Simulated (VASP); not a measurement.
Input:

```
CELL_PARAMETERS angstrom
      0.00000     2.63520     2.63520
      2.63520     0.00000     2.63520
      2.63520     2.63520     0.00000
ATOMIC_POSITIONS crystal
  Sn 0.00000 0.00000 0.00000
  S  0.50000 0.50000 0.50000
```

All values below come from r2SCAN meta-GGA, VASP's PBE PAW potentials (set 64) (plane waves; VASP). Settings: 400 eV cut-off, 8×8×8 Γ-centred mesh, Gaussian smearing of 0.050 eV, potentials Sn_d S.

Energy and stress use the plane-wave basis of the starting cell.

### Question
The ions, cell shape and volume are relaxed. Predict the relaxed structure.

### Answer

```
CELL_PARAMETERS angstrom
      0.00000     2.89807     2.89807
      2.89807     0.00000     2.89807
      2.89807     2.89807     0.00000
ATOMIC_POSITIONS crystal
  Sn 0.00000 0.00000 0.00000
  S  0.50000 0.50000 0.50000
```
Space group Fm-3m (225), at a tolerance of 0.03 Å.

### Question
How do energy and volume change from the first to the last step?

### Answer
The energy (σ→0) changes by -457.0 meV/atom and the volume by +33.0 %, in 3 ionic steps.

```
step  E(σ→0) (eV)  max force (eV/Å)  pressure (GPa)  volume (Å³)
----  -----------  ----------------  --------------  -----------
1        -32.6012             0.000           30.78        36.60
2        -33.2436             0.000           -7.48        58.55
3        -33.5152             0.000           -0.02        48.68
```

The structure was generated: SnS was put into the rock salt type (Fm-3m), which need not be its known phase. This run relaxes it. Symmetry was kept, so distortions that lower it aren't found.
